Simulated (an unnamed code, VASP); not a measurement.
# Cross-check of ZnIn2Ga2O7 (glassy ZnIn2Ga2O7) between VASP and the unnamed code, part 2 of 2

Aim: how closely do two programs agree when they are given the same cell, functional and k mesh? Of the first pair: The structure shown is the start of the unnamed-code relaxation below; VASP solves that cell, so the two are compared at the walk's first step.

VASP 6.6.1 and the unnamed code.

So far. Step 3 (VASP: single point, LDA, start cell, pair 1): The run ends at a pressure of -1.44 GPa, with forces up to 2.7 eV/Å.

## 6. VASP: single point, LDA, relaxed atoms in a fixed cell, pair 2

Level of this step: LDA; plane waves and PAW (Ga_d, In_d, O, Zn) (VASP).

The same cell, functional (in two slightly different forms), mesh and smearing now go to VASP, with its own data sets.

Contents of INCAR:

```
SYSTEM = ZnIn2Ga2O7
PREC = Accurate
ENCUT = 520
EDIFF = 1E-06
NELM = 120
ISMEAR = 0
SIGMA = 0.025
LREAL = Auto
ALGO = Normal
GGA = PW92
NBANDS = 560
LORBIT = 11
LWAVE = .FALSE.
LCHARG = .FALSE.
ISIF = 2
LASPH = .TRUE.
GGA_COMPAT = .FALSE.
EFERMI = MIDGAP
NCORE = 2
```

Contents of POSCAR:

```
ZnIn2Ga2O7
1.0
   10.8828600000      0.0000000000      0.0000000000
    0.0000000000     10.8828600000      0.0000000000
    0.0000000000      0.0000000000     10.8828600000
Ga In O Zn
18 18 63 9
Direct
    0.1251300000      0.1068900000      0.8488700000
    0.0610300000      0.7722100000      0.4082800000
    0.0856900000      0.9649900000      0.5889000000
    0.4486200000      0.1593000000      0.3017300000
    0.4933600000      0.4625000000      0.5778800000
    0.2601500000      0.7529100000      0.5970100000
    0.1977500000      0.5041100000      0.4189200000
    0.3395800000      0.2685600000      0.5314700000
    0.4687100000      0.4432700000      0.2886400000
    0.7323200000      0.6159600000      0.7640400000
    0.3836000000      0.6847100000      0.3908300000
    0.5753700000      0.7100100000      0.5719700000
    0.9065600000      0.0797100000      0.4475700000
    0.9536300000      0.8417700000      0.8204100000
    0.4340000000      0.9685200000      0.5681300000
    0.6178900000      0.9645000000      0.3702100000
    0.6221900000      0.1631200000      0.5581900000
    0.7787200000      0.8557900000      0.5315900000
    0.4644300000      0.6560800000      0.8647200000
    0.7078600000      0.5872700000      0.3609400000
    0.0688200000      0.8908200000      0.0948400000
    0.4559000000      0.8954700000      0.1226400000
    0.6334400000      0.9383600000      0.7899800000
    0.1527300000      0.3900500000      0.1045900000
    0.7236900000      0.0110500000      0.0620400000
    0.2489900000      0.9677300000      0.3586000000
    0.9499600000      0.4007200000      0.8541100000
    0.8037600000      0.3802400000      0.5506300000
    0.9514500000      0.1795600000      0.1160800000
    0.8627400000      0.0949000000      0.7287700000
[... 72 atom lines left out ...]
    0.4429300000      0.2411700000      0.0466800000
    0.7402700000      0.2525500000      0.2827500000
    0.3196100000      0.8847000000      0.8549000000
    0.2440200000      0.1031300000      0.0811700000
    0.0076400000      0.5840600000      0.2308900000
    0.6775900000      0.6045900000      0.0831700000
```

Contents of KPOINTS:

```
Automatic mesh
0
Gamma
1 1 1
0 0 0
```

The projector-augmented-wave data sets are Ga_d, In_d, O and Zn (LDA family, release 64).

On the command line:

```bash
$ mpirun -np 8 vasp_gam
```

Output:

```text
[banner, memory and clock lines left out]
running    8 mpi-ranks, on    1 nodes
[...]
[... a notice as in an earlier step ...]

 LDA part: xc-table for (Slater(with rela. corr.)+PW92), standard interpolation
 POSCAR, INCAR and KPOINTS ok, starting setup
[...]
entering main loop
       N       E                     dE             d eps       ncg     rms          rms(c)
DAV:   1     0.252096963532E+05    0.25210E+05   -0.36846E+05  1120   0.318E+03
DAV:   2     0.634981959041E+04   -0.18860E+05   -0.17896E+05  1120   0.967E+02
DAV:   3     0.392094705635E+03   -0.59577E+04   -0.56190E+04  1320   0.403E+02
DAV:   4    -0.663421657696E+03   -0.10555E+04   -0.10210E+04  1288   0.176E+02
[...]
DAV:  22    -0.670598590629E+03    0.94197E-06   -0.19573E-05  1568   0.303E-02    0.194E-02
DAV:  23    -0.670598588590E+03    0.20390E-05   -0.61326E-06  1088   0.408E-02    0.104E-02
DAV:  24    -0.670598588175E+03    0.41533E-06   -0.87173E-06  1240   0.170E-02
   1 F= -.67059859E+03 E0= -.67059859E+03  d E =-.630573-125
```

Parts of OUTCAR (step 6):

```text
  Total       10.2150267      2.5694074     -3.2780214      9.9467866      9.5841845      1.3564423
  in kB       12.6975801      3.1938493     -4.0746774     12.3641497     11.9134246      1.6860978
  external PRESSURE =       3.9389173 kB  Pullay stress =       0.0000000 kB

 POSITION                                       TOTAL-FORCE (eV/Angst)
 -----------------------------------------------------------------------------------
      1.36177      1.16327      9.23813        -0.004806      0.038298      0.005404
      0.66418      8.40385      4.44325         0.006201     -0.004697     -0.008406
      0.93255     10.50185      6.40892        -0.010946      0.013671      0.006188
      4.88227      1.73364      3.28369        -0.006018      0.004368      0.029145
      5.36917      5.03332      6.28899         0.023952      0.038261      0.014550
      2.83118      8.19381      6.49718         0.016893      0.020508     -0.006742
      2.15209      5.48616      4.55905         0.011485     -0.025370     -0.038509
      3.69560      2.92270      5.78391        -0.043944     -0.042640      0.015063
      5.10091      4.82405      3.14123         0.030631      0.034819     -0.001846
      7.96974      6.70341      8.31494        -0.008341      0.004351      0.004536
[...]
8.93864     10.29823      9.33684        -0.060603      0.034893      0.038836
      8.25389      2.06709      1.22650        -0.025548      0.019578     -0.038333
      3.05297      0.48015      9.84638         0.018697      0.038192      0.051579
[...]
-----------------------------------------------------------------------------------
    total drift:                               -0.007744     -0.049325      0.059515

  FREE ENERGIE OF THE ION-ELECTRON SYSTEM (eV)
  ---------------------------------------------------
  free  energy   TOTEN  =      -670.5985881750 eV

  energy  without entropy=     -670.5985881750  energy(sigma->0) =     -670.59858817

[... 2 parts as in an earlier step ...]

[... 1 further part left out ...]
[key lines of the parts left out:]
E-fermi :   4.5689
```

The run ends at a pressure of 0.39 GPa, with forces up to 0.12 eV/Å.

## 7. Comparison

Compared:

| quantity | unnamed code | VASP | difference |
| --- | --- | --- | --- |
| gap on the k mesh (eV) | 0.851 | 0.844 | +0.008 |

Forces on 7 of the 108 atoms, those with the largest forces and the largest differences (eV/Å; atoms numbered as in POSCAR):

| atom | unnamed code x, y, z | VASP x, y, z |
| --- | --- | --- |
| O38 | 0.001, 0.001, 0.004 | -0.058, -0.015, 0.108 |
| O40 | -0.002, -0.002, -0.004 | 0.083, 0.072, -0.019 |
| O47 | -0.007, -0.003, 0.001 | -0.085, -0.019, 0.042 |
| O50 | 0.000, 0.001, 0.004 | -0.021, -0.020, -0.091 |
| O67 | -0.004, 0.005, 0.001 | -0.034, 0.068, -0.061 |
| O74 | 0.003, -0.002, 0.003 | 0.048, -0.074, 0.046 |
| O76 | 0.002, -0.001, 0.000 | 0.048, -0.055, 0.068 |

The forces differ by 30 meV/Å r.m.s., where the r.m.s. force is 0.003 eV/Å in the unnamed code and 0.030 eV/Å in VASP: the atoms lie near their places of rest in the unnamed code, so a percentage would say little (all taken over all components). A gap on the mesh is an upper bound, since the band edges may lie between its points.

## 8. Results

| Item | Value |
| --- | --- |
| r.m.s. force difference (single point, LDA, start cell, pair 1) | 4.0 % of the r.m.s. force |
| r.m.s. force difference (single point, LDA, relaxed atoms in a fixed cell, pair 2) | 30 meV/Å |

In words: The r.m.s. force difference is 30 meV/Å (single point, LDA, relaxed atoms in a fixed cell, pair 2), beyond the 12 meV/Å picked in this series as the mark of a large difference. What causes the difference of the single point, LDA, start cell, pair 1 pair stays open here. What causes the difference of the single point, LDA, relaxed atoms in a fixed cell, pair 2 pair stays open here. Such differences can come from data sets, numerical settings and the points named under the comparisons, not from the functional's error against experiment.

[Lines on the potential files, build, host, timing and source positions are cut from VASP's logs without a mark.]

[Logs are printed without paths, hosts, clocks, repeated set-up lines and the standing remarks that a program may print on its own settings, such as how far it seeks lower states.]

[Hosts, paths, dates, database ids (printed as entryN), source tags and the programs' standing remarks are cut or masked in the printed files.]

[VASP runs that did not converge can be left out without a line of their own.]
